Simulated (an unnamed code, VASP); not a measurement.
# Mg (Mg(0001) film of 2 layers) in two plane-wave programs, part 2 of 2

Aim: how closely do two programs agree when they are given the same cell, functional and k mesh? Of the first pair: The structure shown is the start of the unnamed-code relaxation below; VASP solves that cell, so the two are compared at the walk's first step.

VASP 6.6.1 and the unnamed code.

So far. Step 4 (Comparison): The forces differ by 2.2 meV/Å r.m.s., which is 5.0 % of the r.m.s. force of 0.045 eV/Å (both taken over all components). Where the cell holds vacuum, a pressure given here is an average over it and none of the material. Step 5 (unnamed code: relaxation, PBEsol): This is the run of step 2 again, met here at its other cell.

### 6. VASP: single point, PBEsol, relaxed cell, pair 2

Level of this step: PBEsol; plane waves and PAW (Mg) (VASP).

The same cell, functional, mesh and smearing now go to VASP, with its own data sets.

The input, INCAR:

```
SYSTEM = Mg
PREC = Accurate
ENCUT = 520
EDIFF = 1E-06
NELM = 120
ISMEAR = 0
SIGMA = 0.1
LREAL = .FALSE.
ALGO = Normal
GGA = PS
NBANDS = 8
LORBIT = 11
LWAVE = .FALSE.
LCHARG = .FALSE.
ISIF = 2
LDIPOL = .TRUE.
IDIPOL = 3
DIPOL = 0.5 0.5 0.234
LVHAR = .TRUE.
LASPH = .TRUE.
GGA_COMPAT = .FALSE.
NELMDL = -8
KPAR = 2
```

The input, POSCAR:

```
Mg
1.0
    3.0829728887      0.0000000000      0.0000000000
   -1.5414864443      2.6699328408      0.0000000000
    0.0000000000      0.0000000000     29.0322659179
Mg
2
Direct
    0.3333333333      0.6666666667      0.1883597376
    0.6666666667      0.3333333333      0.2806401688
```

The input, KPOINTS:

```
Automatic mesh
0
Gamma
12 12 1
0 0 0
```

Potentials, in the order of the species: Mg (PBE family, release 64).

On the command line:

```bash
> mpirun -np 2 vasp_std
```

Numbers of over 12 decimals in the logs are rounded to 6 here.

Output:

```text
[banner, memory and clock lines left out]
running    2 mpi-ranks, on    1 nodes
[...]
[... a notice as in an earlier step ...]

 LDA part: xc-table for (Slater+PW92), standard interpolation
 POSCAR, INCAR and KPOINTS ok, starting setup
[...]
entering main loop
       N       E                     dE             d eps       ncg     rms          rms(c)
DAV:   1     0.547275818031E+01    0.54728E+01   -0.12036E+03   304   0.306E+02
DAV:   2    -0.281513692693E+01   -0.82879E+01   -0.70991E+01   440   0.282E+01
DAV:   3    -0.288659610364E+01   -0.71459E-01   -0.71403E-01   424   0.485E+00
DAV:   4    -0.288722736743E+01   -0.63126E-03   -0.63126E-03   488   0.425E-01
[...]
DAV:  20    -0.277307317479E+01   -0.18151E-05   -0.12353E-07   384   0.579E-04    0.827E-05
DAV:  21    -0.277307463345E+01   -0.14587E-05   -0.45797E-08   376   0.333E-04    0.315E-05
DAV:  22    -0.277307482781E+01   -0.19436E-06   -0.59699E-09   312   0.114E-04
   1 F= -.27730748E+01 E0= -.27703010E+01  d E =-.554763E-02
```

From OUTCAR (step 6):

```text
  Total       -0.0071738     -0.0071738     -0.0070455     -0.0000000      0.0000000     -0.0000000
  in kB       -0.0480962     -0.0480962     -0.0472359     -0.0000000      0.0000000     -0.0000000
  external PRESSURE =      -0.0478094 kB  Pullay stress =       0.0000000 kB

 POSITION                                       TOTAL-FORCE (eV/Angst)
 -----------------------------------------------------------------------------------
     -0.00000      1.77996      5.46851        -0.000000      0.000000      0.002299
      1.54149      0.88998      8.14762         0.000000      0.000000     -0.002299
 -----------------------------------------------------------------------------------
    total drift:                                0.000000      0.000000     -0.000002

  FREE ENERGIE OF THE ION-ELECTRON SYSTEM (eV)
  ---------------------------------------------------
  free  energy   TOTEN  =        -2.7730748278 eV

  energy  without entropy=       -2.7675271976  energy(sigma->0) =       -2.77030101

[... 1 part as in an earlier step ...]

[... 2 further parts left out ...]
[key lines of the parts left out:]
E-fermi :  -2.5449
```

The run ends at a pressure of 0.00 GPa, with forces up to 0.0023 eV/Å.

### 7. Comparison

What differs besides the data sets and the points named for the pairs above, as far as they apply: the data sets hold 20 valence electrons in the unnamed code (on its default PAW (the set named soft_2) files) and 4 in VASP. Total energies have different zeros and are not compared.

The largest component of a force difference here is 3 meV/Å. Where the cell holds vacuum, a pressure given here is an average over it and none of the material.

### 8. The unnamed code: relaxation, PBEsol

This run makes the geometry at which the two programs are then compared.

The structure compared here is the end of the unnamed-code relaxation.

The input, input.yaml:

```yaml
crystal:
  lattice:
    - [3.0829728887, 0.0, 0.0]
    - [-1.5414864443, 2.6699328408, 0.0]
    - [0.0, 0.0, 29.0322659179]
  atoms:
    - { symbol: Mg, position: [0.3333333333, 0.6666666667, 0.1883597376] }
    - { symbol: Mg, position: [0.6666666667, 0.3333333333, 0.2806401688] }
  periodic: [true, true, false]
kpoints:
  mp_grid: { grid: [12, 12, 1] }
hamiltonian:
  xc: pbesol
scf:
  occupations: { method: methfessel_paxton, width: 0.2 }
output:
  forces: true
  stress: true
  eigenvalues: true
relax:
  adjacent_minimum: "off"
  f_tol: 0.001
  max_steps: 60
  cell: { stress_2d_tol: 0.002 }
```

On the command line:

```bash
> dft run input.yaml --threads 4 --pin off --max-ram 16384MiB --backend cpu --events-out ev --progress --plain --runs-dir out
```

Output:

```text
[...]
Crystal: 2 atoms, lattice volume = 238.974 Å³
Basis set: ecut = 420 eV, 4657 PW (Γ), exchange–correlation on 48×48×400 points (8 copies of the dense FFT grid, shifted against one another)
Bands: 14, of which v1, the nominal top of the filled ones, is band 10 counted from 1 (9 counted from 0)
Symmetry: 12 space group operations
[...]
k-points: 19 of 144
[...]
° read free of the cell's end (the report's vacuum.weakly_bound_levels)
--- Relaxed structure (4 steps of the walk, 4 accepted, 1 SCFs on fresh bases) ---
[...]
cell:  # Å, volume = 238.8710 Å³
    - [3.082307, -2.8861290063877794e-11, 0]
    - [-1.541154, 2.669356, 0]
    - [0, 0, 29.0322659179]
  atoms:
    - { symbol: Mg, position: [0.333333, 0.666667, 0.188412] }
    - { symbol: Mg, position: [0.666667, 0.333333, 0.280588] }
[key lines of the parts left out:]
SCF converged after 8 iterations
Free energy (F): -3823.429392 eV
Fermi energy:    -3.813244 eV
P = ½ c Tr σ = 0.0012 N/m
```

Wall time 5.3 s (4 threads of Arm Neoverse V1, shared host); peak memory 0.48 GiB.

### 9. VASP: single point, PBEsol, relaxed cell, pair 3

The same cell, functional, mesh and smearing now go to VASP, with its own data sets.

INCAR: that of step 6 with these lines changed.

```diff
@@ -5,4 +5,4 @@
 NELM = 120
-ISMEAR = 0
-SIGMA = 0.1
+ISMEAR = 1
+SIGMA = 0.2
 LREAL = .FALSE.
```

The input, POSCAR:

```
Mg
1.0
    3.0823072583      0.0000000000      0.0000000000
   -1.5411536291      2.6693563880      0.0000000000
    0.0000000000      0.0000000000     29.0322659179
Mg
2
Direct
    0.3333333333      0.6666666667      0.1884122330
    0.6666666667      0.3333333333      0.2805876734
```

KPOINTS is that of step 6.

On the command line:

```bash
> mpirun -np 2 vasp_std
```

Output:

```text
[... set-up lines as in an earlier step ...]
 entering main loop
       N       E                     dE             d eps       ncg     rms          rms(c)
DAV:   1     0.656071341561E+01    0.65607E+01   -0.11805E+03   304   0.307E+02
DAV:   2    -0.280994208883E+01   -0.93707E+01   -0.80293E+01   456   0.292E+01
DAV:   3    -0.288384606907E+01   -0.73904E-01   -0.73904E-01   400   0.483E+00
DAV:   4    -0.288477544925E+01   -0.92938E-03   -0.92938E-03   504   0.508E-01
[...]
DAV:  20    -0.277073584286E+01   -0.10958E-05   -0.93987E-08   392   0.468E-04    0.873E-05
DAV:  21    -0.277073740417E+01   -0.15613E-05   -0.54973E-08   368   0.366E-04    0.250E-05
DAV:  22    -0.277073758341E+01   -0.17924E-06   -0.67008E-09   336   0.120E-04
   1 F= -.27707376E+01 E0= -.27702554E+01  d E =-.144645E-02
```

From OUTCAR (step 9):

```text
  Total       -0.0065899     -0.0065899     -0.0090251     -0.0000000      0.0000000     -0.0000000
  in kB       -0.0442006     -0.0442006     -0.0605337     -0.0000000      0.0000000     -0.0000000
  external PRESSURE =      -0.0496450 kB  Pullay stress =       0.0000000 kB

 POSITION                                       TOTAL-FORCE (eV/Angst)
 -----------------------------------------------------------------------------------
     -0.00000      1.77957      5.47003        -0.000000      0.000000      0.003039
      1.54115      0.88979      8.14610         0.000000      0.000000     -0.003039
 -----------------------------------------------------------------------------------
    total drift:                                0.000000     -0.000000      0.000000

  FREE ENERGIE OF THE ION-ELECTRON SYSTEM (eV)
  ---------------------------------------------------
  free  energy   TOTEN  =        -2.7707375834 eV

  energy  without entropy=       -2.7692911361  energy(sigma->0) =       -2.77025543

[... 1 part as in an earlier step ...]

[... 2 further parts left out ...]
[key lines of the parts left out:]
E-fermi :  -2.5558
```

The run ends at a pressure of 0.00 GPa, with forces up to 0.0030 eV/Å.

### 10. Comparison

What differs besides the data sets and the points named for the pairs above, as far as they apply: the data sets hold 20 valence electrons in the unnamed code (on its default PAW (the set named soft_2) files) and 4 in VASP. Total energies have different zeros and are not compared.

The largest component of a force difference here is 3 meV/Å. Where the cell holds vacuum, a pressure given here is an average over it and none of the material.

### 11. Summary of results

```json
{"r.m.s. force difference (single point, PBEsol, start cell, pair 1)": "2.2 meV/Å", "r.m.s. force difference (single point, PBEsol, relaxed cell, pair 2)": "1.7 meV/Å", "r.m.s. force difference (single point, PBEsol, relaxed cell, pair 3)": "1.7 meV/Å"}
```

In words: The r.m.s. force difference is 2.2 meV/Å (single point, PBEsol, start cell, pair 1), within the 12 meV/Å picked in this series as the mark of a large difference. The data sets hold unlike numbers of valence electrons (20 in the unnamed code and 4 in VASP), so part of the differences may come from the potentials. Such differences can come from data sets, numerical settings and the points named under the comparisons, not from the functional's error against experiment.

[Lines on the potential files, build, host, timing and source positions are cut from VASP's logs without a mark.]

[Logs are printed without paths, hosts, clocks, repeated set-up lines and the standing remarks that a program may print on its own settings, such as how far it seeks lower states.]

[Hosts, paths, dates, database ids (printed as entryN), source tags and the programs' standing remarks are cut or masked in the printed files.]

[VASP runs that did not converge can be left out without a line of their own.]
